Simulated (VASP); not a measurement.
# BaSr (Fm-3m) in VASP: notebook

Runs on BaSr. Level: PBE. Tasks: single point, relaxation of cell and atoms.

All numbers are computed with VASP 6.6.1; they aren't measurements. Logs are shortened: lines on timing, memory, paths and dates and some standing lists are left out, and cuts for length are marked.

**1. The cell of the first run**

The structure is cubic, space group Fm-3m (No. 225). Conventional cell: a = 7.827 Å, b = 7.827 Å, c = 7.827 Å, α = 90.00°, β = 90.00°, γ = 90.00°. Within 5.1 Å of Ba (site symmetry m-3m) lie 6 Sr at 3.91 Å. Within 5.1 Å of Sr (site symmetry m-3m) lie 6 Ba at 3.91 Å.

**2. Single point, PBE**

INCAR

```
PREC = Accurate
ENCUT = 500
EDIFF = 1E-6
ISMEAR = -1
SIGMA = 0.1
LREAL = False
LASPH = True
NELM = 120
ALGO = Normal
ISIF = 2
LWAVE = False
LCHARG = True
GGA = PE
LELF = True
LVHAR = True
NBANDS = 17
GGA_COMPAT = False
```

KPOINTS

```
regular mesh
0
Gamma
  12 12 12
```

POSCAR

```
BaSr
1.0
    0.0000000000      3.9136795561      3.9136795561
    3.9136795561      0.0000000000      3.9136795561
    3.9136795561      3.9136795561      0.0000000000
Ba Sr
1 1
Direct
    0.5000000000      0.5000000000      0.5000000000
    0.0000000000      0.0000000000      0.0000000000
```

Potentials or basis: VASP PAW PBE potentials, release 64 (Ba_sv, Sr_sv).

The run is started by

```bash
$ cat potpaw_PBE.64/Ba_sv/POTCAR potpaw_PBE.64/Sr_sv/POTCAR > POTCAR
$ mpirun -np 1 vasp_std > vasp.out
```

OUTCAR:

```text
PREC = Accurate
   ENCUT = 500
   EDIFF = 1E-6
   ISMEAR = -1
   LREAL = False
   LASPH = True
   NELM = 120
   ISIF = 2
   GGA = PE

 ion  position               nearest neighbor table
   1  0.500  0.500  0.500-   2 3.91   2 3.91   2 3.91   2 3.91   2 3.91   2 3.91
   2  0.000  0.000  0.000-   1 3.91   1 3.91   1 3.91   1 3.91   1 3.91   1 3.91

  LATTYP: Found a face centered cubic cell.
 ALAT       =     7.8273591122

  Lattice vectors:

 A1 = (   0.0000000000,   3.9136795561,   3.9136795561)
 A2 = (   3.9136795561,   0.0000000000,   3.9136795561)
 A3 = (   3.9136795561,   3.9136795561,   0.0000000000)

Analysis of symmetry for initial positions (statically):
=====================================================================
 Subroutine PRICEL returns:
 Original cell was already a primitive cell.

 Routine SETGRP: Setting up the symmetry group for a
 face centered cubic supercell.

 Subroutine GETGRP returns: Found 48 space group operations
 (whereof 48 operations were pure point group operations)
 out of a pool of 48 trial point group operations.

The static configuration has the point symmetry O_h .

Analysis of symmetry for dynamics (positions and initial velocities):
=====================================================================
 Subroutine PRICEL returns:
 Original cell was already a primitive cell.

 Routine SETGRP: Setting up the symmetry group for a
 face centered cubic supercell.

 Subroutine GETGRP returns: Found 48 space group operations
 (whereof 48 operations were pure point group operations)
 out of a pool of 48 trial point group operations.

The dynamic configuration has the point symmetry O_h .

 Subroutine INISYM returns: Found 48 space group operations
 (whereof 48 operations are pure point group operations),
 and found     1 'primitive' translations

----------------------------------------------------------------------------------------

                                     Primitive cell

  volume of cell :     119.8908

  direct lattice vectors                    reciprocal lattice vectors
     0.000000000  3.913679556  3.913679556    -0.127757010  0.127757010  0.127757010
     3.913679556  0.000000000  3.913679556     0.127757010 -0.127757010  0.127757010
     3.913679556  3.913679556  0.000000000     0.127757010  0.127757010 -0.127757010

  length of vectors
     5.534778707  5.534778707  5.534778707     0.221281633  0.221281633  0.221281633

  position of ions in fractional coordinates (direct lattice)
     0.500000000  0.500000000  0.500000000
     0.000000000  0.000000000  0.000000000

  ion indices of the primitive-cell ions
   primitive index   ion index
                 1           1
                 2           2

----------------------------------------------------------------------------------------

 KPOINTS: regular mesh

Automatic generation of k-mesh.
 Grid dimensions read from file:
 generate k-points for:   12   12   12

 Generating k-lattice:

  Cartesian coordinates                     Fractional coordinates (reciprocal lattice)
    -0.010646418  0.010646418  0.010646418     0.083333333  0.000000000  0.000000000
     0.010646418 -0.010646418  0.010646418     0.000000000  0.083333333  0.000000000
     0.010646418  0.010646418 -0.010646418     0.000000000  0.000000000  0.083333333

  Length of vectors
     0.018440136  0.018440136  0.018440136

  Shift w.r.t. Gamma in fractional coordinates (k-lattice)
     0.000000000  0.000000000  0.000000000

 Subroutine IBZKPT returns following result:
 ===========================================

 Found     72 irreducible k-points:

 Following reciprocal coordinates:
            Coordinates               Weight
  0.000000  0.000000  0.000000      1.000000
  0.083333  0.000000  0.000000      8.000000
  0.166667  0.000000  0.000000      8.000000
  0.250000  0.000000  0.000000      8.000000
  0.333333  0.000000  0.000000      8.000000
  0.416667  0.000000  0.000000      8.000000
[... 16 lines left out ...]
  0.500000  0.166667  0.000000     24.000000
 -0.416667  0.166667  0.000000     24.000000
 [... further k-points ...]
   k-points           NKPTS =     72   k-points in BZ     NKDIM =     72   number of bands    NBANDS=     17
   number of dos      NEDOS =    301   number of ions     NIONS =      2
   total plane-waves  NPLWV =  64000
   dimension x,y,z NGX =    40 NGY =   40 NGZ =   40
   dimension x,y,z NGXF=    80 NGYF=   80 NGZF=   80
   ions per type =               1   1
   NGX,Y,Z   is equivalent  to a cutoff of  12.01, 12.01, 12.01 a.u.
   NGXF,Y,Z  is equivalent  to a cutoff of  24.03, 24.03, 24.03 a.u.
 SYSTEM =  unknown system
   PREC   = accura    normal or accurate (medium, high low for compatibility)
   ISTART =      0    job   : 0-new  1-cont  2-samecut
   ICHARG =      2    charge: 1-file 2-atom 10-const
   ISPIN  =      1    spin polarized calculation?
   LNONCOLLINEAR =      F non collinear calculations
   LSORBIT =      F    spin-orbit coupling
   LASPH  =      T    aspherical Exc in radial PAW
   ENCUT  =  500.0 eV  36.75 Ry    6.06 a.u.  10.09 10.09 10.09*2*pi/ulx,y,z
   NELM   =    120;   NELMIN=  2; NELMDL= -5     # of ELM steps
   EDIFF  = 0.1E-05   stopping-criterion for ELM
   LREAL  =      F    real-space projection
   EDIFFG = 0.1E-04   stopping-criterion for IOM
   NSW    =      0    number of steps for IOM
   IBRION =     -1    ionic relax: 0-MD 1-quasi-New 2-CG
   NFREE  =      0    steps in history (QN), initial steepest desc. (CG)
   ISIF   =      2    stress and relaxation
   ISYM   =      2    0-nonsym 1-usesym 2-fastsym
   POTIM  = 0.5000    time-step for ionic-motion
   TEBEG  =    0.0;   TEEND  =   0.0 temperature during run
   PSTRESS=    0.0 pullay stress
   NELECT =      20.0000    total number of electrons
   NUPDOWN=      -1.0000    fix difference up-down
   EMIN   =  10.00;   EMAX   =-10.00  energy-range for DOS
   EFERMI =   0.00;   METHOD = LEGACY
   ISMEAR =    -1;   SIGMA  =   0.10  broadening in eV -4-tet -1-fermi 0-gaus
   EFERMI_NEDOS =   21; number of points for ismear=-14 and -15
   IALGO  =     38    algorithm
   IMIX   =      4    mixing-type and parameters
     AMIX     =   0.40;   BMIX     =  1.00
     AMIX_MAG =   1.60;   BMIX_MAG =  1.00
  volume/ion in A,a.u.               =      59.95       404.53
  Fermi-wavevector in a.u.,A,eV,Ry     =   0.901204  1.703028 11.050215  0.812168
  Thomas-Fermi vector in A             =   2.024256
   LORBIT       =      0    0 simple, 1 ext, 2 COOP (PROOUT), +10 PAW based schemes
   GGA     = PE    functional components
   LHFCALC =     F    Hartree Fock is set to
   AEXX    =    0.0000 exact exchange contribution
   IVDW    =     0    specifies the selected vdW correction
   LEPSILON=     F    determine dielectric tensor
   LRPA    =     F    only Hartree local field effects (RPA)
 non-spin polarized calculation
  energy-cutoff  :      500.00
  volume of cell :      119.89
 maximum number of plane-waves:      3071
   NGX = 21   NGY = 21   NGZ = 21

 number of electron      20.0000001 magnetization

 Free energy of the ion-electron system (eV)
  ---------------------------------------------------
  ext. energy  EPLUGINS =         0.00000000
  ---------------------------------------------------
  free energy    TOTEN  =        -2.88819335 eV

  energy without entropy =       -2.80737897  energy(sigma->0) =       -2.84778616

 E-fermi :   1.4535     XC(G=0):  -7.3122

 val. band max:        1.4424014009   @ k =   0.2500   0.0000   0.0000
 cond. band min:       1.4920653260   @ k =  -0.3333   0.4167   0.0833
 fundamental gap:      0.0496639252
 Fermi energy:         1.4534823665

 k-point     1 :       0.0000    0.0000    0.0000
  band No.  band energies     occupation
      1     -35.3993      2.00000
      2     -27.5259      2.00000
      3     -17.3905      2.00000
      4     -17.3905      2.00000
      5     -17.3905      2.00000
      6     -12.6969      2.00000
[... 9 lines left out ...]
     16       6.3150      0.00000
     17       6.3156      0.00000

 k-point     2 :       0.0833    0.0000    0.0000
  band No.  band energies     occupation
      1     -35.3992      2.00000
      2     -27.5258      2.00000
      3     -17.3908      2.00000
      4     -17.3904      2.00000
      5     -17.3904      2.00000
      6     -12.7015      2.00000
[... 9 lines left out ...]
     16       6.0657      0.00000
     17       6.1912      0.00000

 k-point     3 :       0.1667    0.0000    0.0000
  band No.  band energies     occupation
      1     -35.3992      2.00000
      2     -27.5256      2.00000
      3     -17.3918      2.00000
      4     -17.3903      2.00000
      5     -17.3903      2.00000
      6     -12.7138      2.00000
[... 9 lines left out ...]
     16       5.7965      0.00000
     17       5.8040      0.00000

 k-point     4 :       0.2500    0.0000    0.0000
  band No.  band energies     occupation
      1     -35.3991      2.00000
      2     -27.5253      2.00000
      3     -17.3931      2.00000
      4     -17.3902      2.00000
      5     -17.3902      2.00000
      6     -12.7305      2.00000
[... 9 lines left out ...]
     16       5.2730      0.00000
     17       5.2825      0.00000
[... 343 lines left out ...]
      1     -35.3989      2.00000
      2     -27.5247      2.00000
      3     -17.3960      2.00000
      4     -17.3923      2.00000
      5     -17.3922      2.00000
      6     -12.7475      2.00000
[... 9 lines left out ...]
     16       4.3800      0.00000
     17       4.4657      0.00000

 k-point    23 :       0.5000    0.1667    0.0000
  band No.  band energies     occupation
      1     -35.3989      2.00000
      2     -27.5245      2.00000
      3     -17.3970      2.00000
      4     -17.3928      2.00000
      5     -17.3916      2.00000
      6     -12.7530      2.00000
[... 9 lines left out ...]
     16       3.9081      0.00000
     17       4.4008      0.00000

 k-point    24 :      -0.4167    0.1667    0.0000
  band No.  band energies     occupation
      1     -35.3989      2.00000
      2     -27.5245      2.00000
      3     -17.3972      2.00000
      4     -17.3932      2.00000
      5     -17.3907      2.00000
      6     -12.7547      2.00000
[... 9 lines left out ...]
     16       3.8200      0.00000
     17       4.4539      0.00000

 [... further k-points ...]

------------------------ aborting loop because EDIFF is reached ----------------------------------------

  FORCE on cell =-STRESS in cart. coord.  units (eV):
  Direction    XX          YY          ZZ          XY          YZ          ZX
  --------------------------------------------------------------------------------------
  -------------------------------------------------------------------------------------
  Total        0.1228770      0.1228770      0.1228770      0.0000000     -0.0000000      0.0000000
  in kB        1.6420847      1.6420847      1.6420847      0.0000000     -0.0000000      0.0000000
  external PRESSURE =       1.6420847 kB  Pullay stress =       0.0000000 kB

 VOLUME and BASIS-vectors are now :
 -----------------------------------------------------------------------------
  energy-cutoff  :      500.00
  volume of cell :      119.89
      direct lattice vectors                 reciprocal lattice vectors
     0.000000000  3.913679556  3.913679556    -0.127757010  0.127757010  0.127757010
     3.913679556  0.000000000  3.913679556     0.127757010 -0.127757010  0.127757010
     3.913679556  3.913679556  0.000000000     0.127757010  0.127757010 -0.127757010

 POSITION                                       TOTAL-FORCE (eV/Angst)
 -----------------------------------------------------------------------------------
      3.91368      3.91368      3.91368         0.000000      0.000000      0.000000
      0.00000      0.00000      0.00000        -0.000000     -0.000000     -0.000000
 -----------------------------------------------------------------------------------
    total drift:                                0.000000     -0.000000     -0.000000

  FREE ENERGIE OF THE ION-ELECTRON SYSTEM (eV)
  ---------------------------------------------------
  free  energy   TOTEN  =        -2.8881933455 eV

  energy  without entropy=       -2.8073789673  energy(sigma->0) =       -2.84778616
```

It took 2.7 min on 1 thread of Intel Xeon (Emerald Rapids), shared host; peak memory 0.34 GiB.

What came out:

```yaml
Free_energy: -2.8882 eV
Pressure: 0.2 GPa
Band_gap_on_the_k_mesh: zero (bands 10 and 11 overlap by 0.48 eV)
```

Levels at points of the mesh, in eV from the Fermi level:
| k point | band 7 | band 8 | band 9 | band 10 | band 11 | band 12 | band 13 | band 14 |
| --- | --- | --- | --- | --- | --- | --- | --- | --- |
| (0.00, 0.00, 0.00) | -14.15 | -14.15 | -3.00 | 0.26 | 0.26 | 0.26 | 0.40 | 0.40 |
| (0.50, 0.00, 0.00) | -14.17 | -14.17 | -0.98 | -0.80 | 1.09 | 1.09 | 1.79 | 1.79 |
| (0.50, 0.50, 0.00) | -14.17 | -14.17 | -1.10 | -0.72 | 0.32 | 0.87 | 0.97 | 2.77 |

Caveat: spin-orbit coupling is left out, which moves the levels of the heavy elements.

**3. Single point, PBE**

INCAR

```
SYSTEM = BaSr
ALGO = Normal ; EDIFF = 1E-6
ENCUT = 500 ; GGA = PE
GGA_COMPAT = .FALSE. ; ISIF = 2
ISMEAR = 0 ; LASPH = .TRUE.
LCHARG = .FALSE. ; LREAL = .FALSE.
LWAVE = .FALSE. ; NBANDS = 17
NELM = 120 ; PREC = Accurate
SIGMA = 0.1
```

KPOINTS

```
k-points
0
G
  12 12 12
  0 0 0
```

POSCAR is that of step 2.

Potentials or basis: VASP PAW PBE potentials, release 64 (Ba_sv, Sr_sv).

The run is started by

```bash
$ cat potpaw_PBE.64/Ba_sv/POTCAR potpaw_PBE.64/Sr_sv/POTCAR > POTCAR
$ mpirun -np 1 vasp_std > vasp.out
```

Wall time 2.2 min (1 thread of Intel Xeon (Emerald Rapids), shared host); peak memory 0.34 GiB.

It converged, with:

```
Free energy            : -2.8558 eV
Pressure               : 0.1 GPa
Band gap on the k mesh : zero (bands 10 and 11 overlap by 0.48 eV)
```

Levels at points of the mesh, in eV from the Fermi level:
| k point | band 8 | band 9 | band 10 | band 11 | band 12 | band 13 |
| --- | --- | --- | --- | --- | --- | --- |
| (0.00, 0.00, 0.00) | -14.16 | -2.99 | 0.26 | 0.26 | 0.26 | 0.40 |
| (0.50, 0.00, 0.00) | -14.18 | -0.98 | -0.80 | 1.09 | 1.09 | 1.79 |
| (0.50, 0.50, 0.00) | -14.17 | -1.09 | -0.72 | 0.32 | 0.88 | 0.97 |

Caveat: spin-orbit coupling is left out, which moves the levels of the heavy elements.

**4. Relaxation of cell and atoms, PBE**

This run uses another cell than the first one, of 35.14 Å³/atom.

INCAR

```
  PREC = Accurate
  ENCUT = 500
  EDIFF = 1E-7
  ISMEAR = 0
  SIGMA = 0.1
  LREAL = F
  LASPH = T
  NELM = 120
  ALGO = Normal
  ISIF = 3
  LWAVE = F
  LCHARG = F
  GGA = PE
  IBRION = 2
  NSW = 90
  EDIFFG = -0.04
  GGA_COMPAT = F
  NELMIN = 4
```

KPOINTS

```
Automatic mesh
0
Gamma
  4 4 4
```

POSCAR

```
BaSr
1.0
    0.0000000000      3.2755019900      3.2755019900
    3.2755019900      0.0000000000      3.2755019900
    3.2755019900      3.2755019900      0.0000000000
Ba Sr
1 1
Direct
    0.5000000000      0.5000000000      0.5000000000
    0.0000000000      0.0000000000      0.0000000000
```

The run is started by

```bash
$ cat potpaw_PBE.64/Ba_sv/POTCAR potpaw_PBE.64/Sr_sv/POTCAR > POTCAR
$ mpirun -np 1 vasp_std > vasp.out
```

Wall time 40 s (1 thread of Intel Xeon (Emerald Rapids), shared host); peak memory 0.21 GiB.

The run converged. Its results:

```yaml
Free_energy: -2.8437 eV
Relaxed_volume: 58.52 Å³/atom
Relaxed_cell: a = 5.490 Å, b = 5.490 Å, c = 5.490 Å, α = 60.00°, β = 60.00°, γ = 60.00°
Space_group_after_relaxing_to_0.1_Å: Fm-3m (No. 225)
Energy_gained_by_relaxing: 572.4 meV/atom
Ionic_steps: 4
Pressure_after_relaxing: 0.1 GPa
Band_gap_on_the_k_mesh: zero (bands 10 and 11 overlap by 0.47 eV)
```

Step by step:
| step | energy change (eV) | largest force (eV/Å) | pressure (GPa) | volume (Å³) |
| --- | --- | --- | --- | --- |
| 1 | 0.0000 | 0.0000 | 11.26 | 70.29 |
| 2 | -1.0210 | 0.0000 | 2.36 | 98.51 |
| 3 | -1.1359 | 0.0000 | 0.52 | 112.18 |
| 4 | -1.1448 | 0.0000 | 0.08 | 117.03 |

Final structure:
```
Ba Sr
1.0
     0.00000    3.88235    3.88235
     3.88235    0.00000    3.88235
     3.88235    3.88235    0.00000
Ba Sr
1 1
Direct
  0.50000 0.50000 0.50000
  0.00000 0.00000 0.00000
```

Levels at points of the mesh, in eV from the Fermi level:
| k point | band 7 | band 8 | band 9 | band 10 | band 11 | band 12 | band 13 | band 14 |
| --- | --- | --- | --- | --- | --- | --- | --- | --- |
| (0.00, 0.00, 0.00) | -14.11 | -14.11 | -2.98 | 0.27 | 0.27 | 0.27 | 0.42 | 0.42 |
| (0.50, 0.00, 0.00) | -14.13 | -14.13 | -0.95 | -0.75 | 1.14 | 1.14 | 1.85 | 1.85 |
| (0.50, 0.50, 0.00) | -14.12 | -14.12 | -1.06 | -0.73 | 0.39 | 0.93 | 1.00 | 2.92 |

Caveat: the k points lie up to 0.35 Å⁻¹ apart in the final cell; the volume moved by over 15 % at a fixed basis, so the end points are rough; the highest band is partly filled, so the run has too few bands; spin-orbit coupling is left out, which moves the levels of the heavy elements.

**5. Summary**

```tsv
task	cell	k mesh	smearing	gap on the mesh (eV)	pressure (GPa)
single point	a = 5.535 Å, angles 60.0°, 2 atoms	12 × 12 × 12	fermi-dirac 0.1 eV	none	0.2
single point	a = 5.535 Å, angles 60.0°, 2 atoms	12 × 12 × 12	gaussian 0.1 eV	none	0.1
relaxation of cell and atoms	relaxed from a = 4.632 Å, angles 60.0°, 2 atoms	4 × 4 × 4	gaussian 0.1 eV	none	0.1
```

Alike in all rows: level PBE; potentials or basis VASP PAW PBE potentials, release 64 (Ba_sv, Sr_sv); no spin polarisation; cutoff (eV) 500.

Caveats: some runs use coarse meshes; spin-orbit coupling is left out, which moves the levels of the heavy elements; the volume moved by over 15 % at a fixed basis, so the end points are rough (at least some runs); the highest band is partly filled, so the run has too few bands (at least some runs).

Absolute energies hang on the potentials; compare differences alone.

The gap in the log of VASP goes by the Fermi energy; the results here count the filled bands.